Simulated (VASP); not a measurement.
These are PBE GGA, VASP's PBE PAW potentials (set 64) (plane waves; VASP) values and carry that method's errors.

VASP input:

KPOINTS:
```
Automatic mesh
0
Gamma
10 10 6
0 0 0
```

INCAR:
```
LASPH=.TRUE.   # aspherical one-centre terms
ISIF=2   # forces and stress, cell fixed
LREAL=.FALSE.   # projection in real space or not
GGA=PE
PREC=Accurate
ALGO=Normal   # blocked Davidson
NELM=100   # most electronic steps
LMAXMIX=6   # l cut-off of mixed one-centre charges
SIGMA=0.1   # width (eV)
LCHARG=.FALSE.
ENCUT=480   # plane-wave cut-off (eV)
EDIFF=1E-7
LWAVE=.FALSE.
SYSTEM=Dy
ISMEAR=1   # Methfessel-Paxton
```

**POSCAR**
```
Dy
10.8461480
  0.1623147693  -0.2898323802   0.0000000000
  0.1623147693   0.2898323802   0.0000000000
  0.0000000000   0.0000000000   0.5000000187
Dy
2
Cart
  0.1623147693   0.0966109866   0.1250000047
  0.1623147693  -0.0966109866   0.3750000140
```

POTCAR, in this order: Dy_3 (PBE.64 set). Program: vasp_std.

The 4f electrons are frozen in the core of the lanthanide potential, so the 4f levels and their magnetism are missing.

Q: Predict the energy per atom (σ→0), pressure, largest force, band gap (on the k-mesh).

A: 
The energy per atom (σ→0) is -4.516 eV/atom. The band gap (on the k-mesh) comes out as none (metal, semimetal or under 0.01 eV), the pressure comes out as 2.94 GPa and the largest force is 0.059 eV/Å.

File OSZICAR:
```
...
DAV:   8    -0.903209899212E+01    0.28235E-03   -0.22569E-03  4049   0.399E-01    0.692E-02
DAV:   9    -0.903210961176E+01   -0.10620E-04   -0.21417E-04  4048   0.134E-01    0.322E-02
DAV:  10    -0.903210283991E+01    0.67719E-05   -0.31920E-05  4126   0.464E-02    0.352E-02
DAV:  11    -0.903210376947E+01   -0.92956E-06   -0.30895E-06  3724   0.153E-02    0.115E-03
DAV:  12    -0.903210399378E+01   -0.22431E-06   -0.30877E-07  3532   0.530E-03    0.316E-03
DAV:  13    -0.903210387082E+01    0.12296E-06   -0.42927E-08  2002   0.202E-03    0.258E-04
DAV:  14    -0.903210387326E+01   -0.24411E-08   -0.64253E-09  1977   0.922E-04
   1 F= -.90321039E+01 E0= -.90327481E+01  d E =0.193256E-02
```

The material is Dy metal in the hcp structure, with the cell strained on purpose, which lowers its symmetry to orthorhombic.
